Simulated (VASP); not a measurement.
```
CELL_PARAMETERS angstrom
      3.14526    -5.44774     0.00000
      3.14526     5.44774     0.00000
      0.00000     0.00000     5.63441
ATOMIC_POSITIONS crystal
  Te 0.00000 0.17961 0.66667
  Te 0.82039 0.82039 0.00000
  Te 0.17961 0.00000 0.33333
```

The numbers are results of RPBE GGA, VASP's PBE PAW potentials (set 64) (plane waves; VASP), not measurements. Run with 520 eV cut-off, 4×4×4 Γ-centred mesh, Gaussian smearing of 0.050 eV, potentials Te.

Task: The ions and cell shape at fixed volume are relaxed. Give the cell that the relaxation ends in.

Result: 
```
CELL_PARAMETERS angstrom
      3.11387    -5.39338     0.00000
      3.11387     5.39338     0.00000
      0.00000     0.00000     5.74856
ATOMIC_POSITIONS crystal
  Te 0.00000 0.18525 0.66667
  Te 0.81475 0.81475 0.00000
  Te 0.18525 0.00000 0.33333
```
Space group P3_121 (152), at a tolerance of 0.03 Å.

Task: How much energy does the relaxation gain?

Result: The energy (σ→0) changes by -14.7 meV/atom, in 6 ionic steps.

The compound is Te in the trig structure. This cell is one point of a volume scan, at 0.94 of a reference volume that is itself far larger than real tellurium's. The helical chains stand 6.2 Å apart, much farther than in the real crystal, so the result describes nearly separate chains, not compressed tellurium. Symmetry was kept, so distortions that lower it aren't found.
